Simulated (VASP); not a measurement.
These are exact exchange on PBE orbitals, VASP's PBE PAW potentials (set 64) (plane waves; VASP) values and carry that method's errors.

VASP input:

File KPOINTS:
```
Automatic mesh
0
Gamma
4 4 4
0 0 0
```

**POSCAR**
```
BP
3.252510
  0.0000000000   0.7071068190   0.7071068190
  0.7071068190   0.0000000000   0.7071068190
  0.7071068190   0.7071068190   0.0000000000
B P
1 1
direct
  0.0000000000   0.0000000000   0.0000000000
  0.2500000000   0.2500000000   0.2500000000
```

### INCAR
```
SYSTEM = BP
PREC = Normal; ENCUT = 500; LREAL = .False.
LASPH = .True.; ISYM = 3
EDIFF = 1E-8; NELM = 1; ALGO = Eigenval
ISMEAR = 0; SIGMA = 0.01
GGA = PE; AGGAC = 0.0; ALDAC = 0.0
LHFCALC = .True.; AEXX = 1.0; PRECFOCK = Normal
LWAVE = .False.; LCHARG = .False.
```

POTCAR, in this order: B_GW P_GW (PBE.64 set). Program: vasp_std. Read from the step before: WAVECAR.

The resulting files:

OSZICAR:
```
       N       E                     dE             d eps       ncg     rms          rms(c)
EIG:   1    -0.209635378322E+02   -0.20964E+02    0.00000E+00     0   0.000E+00
   1 F= -.20963538E+02 E0= -.20963538E+02  d E =-.449942E-40
```

**OUTCAR**
```
------------------------ aborting loop because EDIFF is reached ----------------------------------------
  volume of cell :       24.33
      direct lattice vectors                 reciprocal lattice vectors
     0.000000000  2.299872000  2.299872000    -0.217403403  0.217403403  0.217403403
     2.299872000  0.000000000  2.299872000     0.217403403 -0.217403403  0.217403403
     2.299872000  2.299872000  0.000000000     0.217403403  0.217403403 -0.217403403
  FREE ENERGIE OF THE ION-ELECTRON SYSTEM (eV)
  ---------------------------------------------------
  free  energy   TOTEN  =       -20.9635378322 eV

  energy  without entropy=      -20.9635378322  energy(sigma->0) =      -20.96353783

  exchange ACFDT corr.  =         0.00000000  see jH, gK, PRB 81, 115126
```
(Selected blocks of OUTCAR.)

The energy is the exact-exchange total energy on fixed PBE orbitals; it holds no correlation energy.

The compound is BP in the zinc blende structure. This cell is one point of a volume scan, at 1.04 of the reference volume. The k-mesh is coarse (spacing up to 0.59 per Å, 2π included), so the numbers may not be converged in it.
